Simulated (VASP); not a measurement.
Crystal: SiBr2.

```xyz
3
Lattice="3.9125 0.0000 0.0000 -1.9563 3.3883 0.0000 0.0000 0.0000 6.3136" Properties=species:S:1:pos:R:3 pbc="T T T"
Si    0.0000    0.0000    0.0000
Br    0.0000    2.2589    4.7342
Br    1.9563    1.1294    1.5794
```

The cell was built by a generator and needn't be a form met in nature.

```yaml
Program: VASP 6.6.1
Task: single point
Functional: PBE
Potentials_or_basis: VASP PAW PBE potentials, release 64 (Si, Br)
Cutoff: 520 eV
k_mesh: 8 × 8 × 4
Occupations: fermi-dirac, width 0.05 eV
Spin: no spin polarisation
```

On this cell: pressure 1.5 GPa; largest force 0.009 eV/Å; band gap on the k mesh 1.67 eV, indirect (least direct gap 1.72 eV).

The same run follows on a disturbed copy (atoms moved at random, drawn with an rms of 0.05 Å):

```
Si Br
1.0
     3.91253    0.00000    0.00000
    -1.95627    3.38835    0.00000
     0.00000    0.00000    6.31358
Si Br
1 2
Direct
  0.98788 0.99249 0.99148
  0.32516 0.65393 0.74850
  0.65779 0.32443 0.24995
```

Task: What changes?

Result: The energy moves by +3.0 meV/atom; pressure 1.5 GPa; largest force 0.353 eV/Å; band gap on the k mesh 1.68 eV, indirect (least direct gap 1.73 eV).

Forces on the atoms (eV/Å):
```
Si   0.005 -0.003  0.353
Br  -0.021  0.024 -0.170
Br   0.016 -0.020 -0.183
```

Stress tensor (GPa, compression positive):
```
 1.48  0.05  0.10
 0.05  1.59 -0.12
 0.10 -0.12  1.36
```

Caveats: this functional lacks dispersion, which binds the layers, so the pressure and a relaxed spacing across them are unreliable (some runs).

A k mesh can miss the band edges.

Of two timed runs behind this (PBE single point; inputs of 3 atoms), the shorter needed 2.3 min of wall time and the longer 4.4 min, on one MPI rank of Intel Xeon Platinum 8375C (Ice Lake). Launch command: `mpirun -np 1 vasp_std > vasp.out`. The hosts were shared with other jobs.
